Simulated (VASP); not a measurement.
Data:

```xyz
6
Lattice="4.6800 0.0000 0.0000 0.0000 4.6800 0.0000 0.0000 0.0000 3.0870" Properties=species:S:1:pos:R:3 pbc="T T T"
Mg     0.0000     0.0000     0.0000
Mg     2.3400     2.3400     1.5435
F      1.4186     1.4186     3.0870
F      3.7586     0.9214     1.5435
F      0.9214     3.7586     1.5435
F      3.2613     3.2613     0.0000
```

Method: PBE GGA, VASP's PBE PAW potentials (set 64) (plane waves; VASP 6.6.1). Run with 600 eV cut-off, 8×8×10 Γ-centred mesh, Gaussian smearing of 0.050 eV, potentials Mg F.

Each row applies one change to this cell, which was relaxed at other settings and keeps the small stress of the first row; at a fixed cut-off the stress holds a Pulay part, so it need not integrate to ΔE exactly. Stress is in GPa, positive when the cell is compressed; gaps are those on the k-mesh, and 0.00 means metallic.

```csv
change,ΔE (meV/atom),σxx,σyy,σzz,"largest shear component, with its sign (GPa)",largest force (eV/Å),gap (eV)
none,0.0,-0.05,-0.05,-0.30,0.00,0.020,6.86
shear strain γ_xy = +0.5 % with the ions relaxed,0.1,-0.04,-0.04,-0.25,-0.45,0.002,6.86
shear strain γ_xy = -0.5 % with the ions relaxed,0.1,-0.04,-0.04,-0.25,0.45,0.002,6.86
shear strain γ_xy = -1.0 % with the ions relaxed,0.3,-0.03,-0.03,-0.24,0.89,0.004,6.86
shear strain γ_xy = +1.5 % with the ions relaxed,0.7,-0.01,-0.01,-0.23,-1.34,0.001,6.86
shear strain γ_xy = -1.5 % with the ions relaxed,0.7,-0.01,-0.01,-0.23,1.34,0.001,6.86
shear strain γ_xy = +2.0 % with the ions relaxed,1.2,0.02,0.02,-0.22,-1.78,0.002,6.86
shear strain γ_xy = -2.0 % with the ions relaxed,1.2,0.02,0.02,-0.22,1.78,0.002,6.86
shear strain γ_xy = +2.5 % with the ions relaxed,2.0,0.05,0.05,-0.20,-2.23,0.002,6.86
shear strain γ_xy = -2.5 % with the ions relaxed,2.0,0.05,0.05,-0.20,2.23,0.002,6.86
shear strain γ_xy = +3.0 % with the ions relaxed,2.8,0.10,0.10,-0.17,-2.68,0.003,6.86
shear strain γ_xy = -3.0 % with the ions relaxed,2.8,0.10,0.10,-0.17,2.68,0.003,6.86
```

Failed runs are left out, and for metals the shear rows, which the mesh's noise covers.

The compound is MgF2 in the rutile structure.
